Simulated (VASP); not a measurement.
Li$_{2}$S (antifluorite) relaxed at rising pressure, in one space group throughout; other phases were not tried. The pressures are those reached. All values below come from PBE GGA, VASP's PBE PAW potentials (set 64) (plane waves; VASP).

```
P (GPa)  V (Å³/atom)  k-mesh
-------  -----------  ------
-0.10         15.463   7×7×7
4.93          13.972   7×7×7
10.02         12.964   7×7×7
20.09         11.635   7×7×7
30.09         10.745   8×8×8
```

A change of mesh leaves a small step in the series.

**Question.** Fit an equation of state and predict the volume at 45.05 GPa.

**Answer.** Least squares on the third-order Birch-Murnaghan form, P = (3B0/2)(y⁷ − y⁵)[1 + (3/4)(B′ − 4)(y² − 1)] with y = (V0/V)^(1/3), gives V0 = 15.425 Å³/atom, B0 = 41 GPa and B′ = 3.9, and so 9.807 Å³/atom. The run gave 9.805 Å³/atom, -0.0 % from the fit.

Pressures at which the relaxation failed are left out.

The compound is Li2S in the antifluorite structure.
